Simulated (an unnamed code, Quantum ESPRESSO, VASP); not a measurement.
## One structure in several programs: Rb₂ZnF₄ (P1, 7 atoms in the cell)

Self-consistent single point.

```yaml
crystal:
  lattice:
    - [-2.06141, 2.06141, 6.84127]
    - [2.06141, -2.06141, 6.84127]
    - [2.06141, 2.06141, -6.84127]
  atoms:
    - { symbol: Rb, position: [0.34352, 0.36052, 0.99818] }
    - { symbol: Rb, position: [0.64329, 0.64625, 0.99339] }
    - { symbol: Zn, position: [0.99802, 0.99519, 0.99702] }
    - { symbol: F, position: [0.15429, 0.14865, 0.00652] }
    - { symbol: F, position: [0.85266, 0.84699, 0.99677] }
    - { symbol: F, position: [0.50617, 0.99999, 0.50361] }
    - { symbol: F, position: [0.00205, 0.50240, 0.50450] }
```

All programs got the same cell, k-point mesh and kind of occupations (some realise fixed ones as a very narrow smearing) (in the unnamed code's words: kpoints.mp_grid.grid = 3 3 4; scf.occupations.method = fixed); potentials, basis and cutoffs are each program's usual ones.

```tsv
code	model	pressure (GPa)	largest force (eV/Å)	gap on the mesh (eV)	cutoff
unnamed code	LDA (PW92), PAW files made with PBE	-4.37	0.310	4.160	420 eV
Quantum ESPRESSO	LDA (PZ), GBRV 1.5 ultrasoft (LDA) pseudopotentials	-3.97	0.320	4.143	50 Ry
VASP	LDA (PZ), VASP's LDA PAW potentials (set 64)	-9.92	0.326	4.151	400 eV
```

Size of the force on each atom (eV/Å): Sizes of forces hide their directions.

```tsv
code	Rb1	Rb2	Zn3	F4	F5	F6	F7
unnamed code	0.173	0.220	0.310	0.299	0.217	0.141	0.142
Quantum ESPRESSO	0.171	0.218	0.320	0.268	0.178	0.145	0.148
VASP	0.165	0.209	0.326	0.278	0.185	0.149	0.152
```

Gaps are read on the mesh.

The spread over the programs that give each value: pressure within 5.95 GPa; largest force within 0.016 eV/Å; gap on the mesh within 0.017 eV.

The starting cell comes from a database of computed structures (which also holds hypothetical and non-ambient phases and stackings), without a prior relaxation at this level. Its atoms were displaced at random from the sites of space group no. 139. On the unnamed code's run: In the base run, with a pressure of about -4 GPa the cell is away from its equilibrium volume at this level.

**Question.** Why do the programs differ, and what cannot be compared?

**Answer.** Differences of this kind can come from the potentials, where these differ, and from what each basis and cutoff leave unconverged. The valence holds different numbers of electrons (unnamed code 58, Quantum ESPRESSO 66, VASP 58). The zero of total energies and Fermi levels follows the potentials and each program's conventions, so they are not compared here. The unnamed code's pressure is given at a fixed set of plane waves, as the other plane-wave codes print theirs; with its correction for the finite basis it is -3.98 GPa (the shift of 0.39 GPa shows how far the cutoff is from converged). The same LDA comes in different parametrisations, which differ slightly. The k-points are not quite the same either: the unnamed code and VASP ran 19, Quantum ESPRESSO 57, which is more than the whole 3 × 3 × 4 mesh holds, so its sampling differs from theirs. In the pressure, VASP (by 5.55) lies more than 1 GPa from the median of the plane-wave programs.

VASP's run is marked for a possible Pulay error in its stress at this cutoff; no cutoff test was made.

VASP ran the fixed occupations as a Gaussian smearing of 0.01 eV.

Left out of this page: ABINIT (failed or unconverged); GPAW, CP2K, FLEUR and SIESTA (not drawn, or without a comparable value).

Keys are those of the unnamed code.
